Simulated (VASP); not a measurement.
These are PBEsol GGA, VASP's PBE PAW potentials (set 64) (plane waves; VASP) values and carry that method's errors.

VASP ran on this input.

**KPOINTS**
```
Regular mesh
0
G
 6 6 4
```

INCAR:
```
ALGO = Normal
EDIFF = 1E-7
ENCUT = 480
GGA = PS
ISIF = 2
ISMEAR = 0
LASPH = .TRUE.
LCHARG = .FALSE.
LMAXMIX = 4
LREAL = .FALSE.
LWAVE = .FALSE.
NELM = 100
PREC = Accurate
SIGMA = 0.05
SYSTEM = SnS2
```

File POSCAR:
```
SnS2
1
    1.8267818885    -3.1640793221    -0.0000000000
    1.8267818885     3.1640793221     0.0000000000
    0.0000000000    -0.0000000000     6.0174658960
Sn S
1 2
Direct
  0.0000000000   0.0000000000   0.0000000000
  0.3333330000   0.6666670000   0.2449533768
  0.6666670000   0.3333330000   0.7550466232
```

POTCAR, in this order: Sn_d S (PBE.64 set). Program: vasp_std.

Output of the run:

**OSZICAR**
```
       N       E                     dE             d eps       ncg     rms          rms(c)
DAV:   1     0.194683868342E+03    0.19468E+03   -0.12126E+04   816   0.169E+03
DAV:   2     0.439399502487E+01   -0.19029E+03   -0.18632E+03   937   0.388E+02
DAV:   3    -0.142121641580E+02   -0.18606E+02   -0.18275E+02  1031   0.118E+02
DAV:   4    -0.147095960448E+02   -0.49743E+00   -0.49703E+00  1058   0.213E+01
DAV:   5    -0.147245741913E+02   -0.14978E-01   -0.14976E-01  1255   0.342E+00    0.847E+00
DAV:   6    -0.143021248599E+02    0.42245E+00   -0.10093E+00  1223   0.122E+01    0.591E+00
DAV:   7    -0.142681529617E+02    0.33972E-01   -0.27126E-01  1096   0.404E+00    0.154E+00
DAV:   8    -0.142652607219E+02    0.28922E-02   -0.27857E-02  1082   0.181E+00    0.602E-01
DAV:   9    -0.142652660483E+02   -0.53264E-05   -0.19956E-03  1042   0.371E-01    0.128E-01
DAV:  10    -0.142652661980E+02   -0.14968E-06   -0.25391E-04  1173   0.122E-01    0.733E-02
DAV:  11    -0.142652902193E+02   -0.24021E-04   -0.44624E-05   985   0.433E-02    0.129E-02
DAV:  12    -0.142652913440E+02   -0.11247E-05   -0.21095E-06  1123   0.117E-02    0.116E-02
DAV:  13    -0.142652924529E+02   -0.11090E-05   -0.20616E-06   967   0.103E-02    0.209E-03
DAV:  14    -0.142652924612E+02   -0.83214E-08   -0.90335E-08   871   0.208E-03
   1 F= -.14265292E+02 E0= -.14265292E+02  d E =-.191777E-16
```

File OUTCAR:
```
------------------------ aborting loop because EDIFF is reached ----------------------------------------
  FORCE on cell =-STRESS in cart. coord.  units (eV):
  Direction    XX          YY          ZZ          XY          YZ          ZX
  --------------------------------------------------------------------------------------
  Total       -0.0450638     -0.0450639     -0.0402256      0.0000000      0.0000000      0.0000000
  in kB       -1.0379134     -1.0379136     -0.9264795      0.0000000      0.0000000      0.0000000
  external PRESSURE =      -1.0007688 kB  Pullay stress =       0.0000000 kB
  volume of cell :       69.56
      direct lattice vectors                 reciprocal lattice vectors
     1.826781889 -3.164079322  0.000000000     0.273705363 -0.158023851  0.000000000
     1.826781889  3.164079322  0.000000000     0.273705363  0.158023851  0.000000000
     0.000000000  0.000000000  6.017465896     0.000000000  0.000000000  0.166182911
  FREE ENERGIE OF THE ION-ELECTRON SYSTEM (eV)
  ---------------------------------------------------
  free  energy   TOTEN  =       -14.2652924612 eV

  energy  without entropy=      -14.2652924612  energy(sigma->0) =      -14.26529246
```
(Selected blocks of OUTCAR.)

Without a dispersion term in the relaxation, distances and binding between the weakly bound layers, chains or molecules are unreliable, and so is what depends on them.

The compound is SnS2 in the 1T layered structure. It was relaxed first.
